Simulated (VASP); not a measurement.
These are PBEsol GGA, VASP's PBE PAW potentials (set 64) (plane waves; VASP 6.6.1) values and carry that method's errors.

A VASP calculation is set up with these files.

### INCAR
```
# general
SYSTEM   =  Pb
PREC     =  Accurate
ENCUT    =  500
LREAL    =  F
LASPH    =  T

# electronic loop
EDIFF    =  1E-6
NELM     =  100
ALGO     =  Normal
LMAXMIX  =  4

# smearing
ISMEAR   =  1
SIGMA    =  0.1

# functional
GGA      =  PS

# ions
IBRION   =  2
NSW      =  40
ISIF     =  3
EDIFFG   =  -0.02
PSTRESS  =  300

# output
LWAVE    =  F
LCHARG   =  F
```

File KPOINTS:
```
Automatic mesh
0
Gamma
14 14 14
0 0 0
```

File POSCAR:
```
Pb
1.0
  0.0000000000   2.2310636330   2.2310636330
  2.2310636330   0.0000000000   2.2310636330
  2.2310636330   2.2310636330   0.0000000000
Pb
1
Cart
  2.2310636330   0.0000000000   2.2310636330
```

POTCAR, in this order: Pb_d (PBE.64 set). Program: vasp_std.

Output of the run:

OSZICAR:
```
       N       E                     dE             d eps       ncg     rms          rms(c)
DAV:   1     0.101427549798E+03    0.10143E+03   -0.73579E+03  2303   0.160E+03
DAV:   2     0.495368387979E+00   -0.10093E+03   -0.98517E+02  2369   0.336E+02
DAV:   3    -0.341252725819E+01   -0.39079E+01   -0.38812E+01  2730   0.787E+01
DAV:   4    -0.348964164312E+01   -0.77114E-01   -0.77091E-01  2749   0.109E+01
DAV:   5    -0.349288054849E+01   -0.32389E-02   -0.32388E-02  2904   0.210E+00    0.107E+00
DAV:   6    -0.346317411387E+01    0.29706E-01   -0.31680E-02  2776   0.412E+00    0.501E-01
DAV:   7    -0.345322768832E+01    0.99464E-02   -0.14184E-02  3190   0.253E+00    0.993E-02
DAV:   8    -0.345240408106E+01    0.82361E-03   -0.62561E-04  3187   0.520E-01    0.833E-03
DAV:   9    -0.345239884849E+01    0.52326E-05   -0.10863E-05  2845   0.712E-02    0.513E-03
DAV:  10    -0.345239732947E+01    0.15190E-05   -0.40191E-07  1519   0.118E-02    0.249E-04
DAV:  11    -0.345239737862E+01   -0.49150E-07   -0.10224E-07  1402   0.640E-03
   1 F= 0.70648406E+00 E0= 0.70656647E+00  d E =0.706484E+00
```

File OUTCAR:
```
------------------------ aborting loop because EDIFF is reached ----------------------------------------
  FORCE on cell =-STRESS in cart. coord.  units (eV):
  Direction    XX          YY          ZZ          XY          YZ          ZX
  --------------------------------------------------------------------------------------
  Total        4.1429402      4.1429402      4.1429402      0.0000000      0.0000000      0.0000000
  in kB      298.8500823    298.8500823    298.8500823      0.0000000      0.0000000      0.0000000
  external PRESSURE =      -1.1499177 kB  Pullay stress =     300.0000000 kB
  volume of cell :       22.21
      direct lattice vectors                 reciprocal lattice vectors
     0.000000000  2.231063633  2.231063633    -0.224108355  0.224108355  0.224108355
     2.231063633  0.000000000  2.231063633     0.224108355 -0.224108355  0.224108355
     2.231063633  2.231063633  0.000000000     0.224108355  0.224108355 -0.224108355
 POSITION                                       TOTAL-FORCE (eV/Angst)
 -----------------------------------------------------------------------------------
      0.00000      0.00000      0.00000         0.000000      0.000000     -0.000000
 -----------------------------------------------------------------------------------
    total drift:                               -0.000000      0.000000      0.000000
  FREE ENERGIE OF THE ION-ELECTRON SYSTEM (eV)
  ---------------------------------------------------
  free  energy   TOTEN  =        -3.4523973786 eV

  energy  without entropy=       -3.4521501465  energy(sigma->0) =       -3.45231497
  enthalpy is  TOTEN    =         0.7064840573 eV   P V=        4.1588814359

 reached required accuracy - stopping structural energy minimisation
```
(Selected blocks of OUTCAR.)

The compound is Pb in the fcc structure. It was relaxed first under an external pressure of 30 GPa.
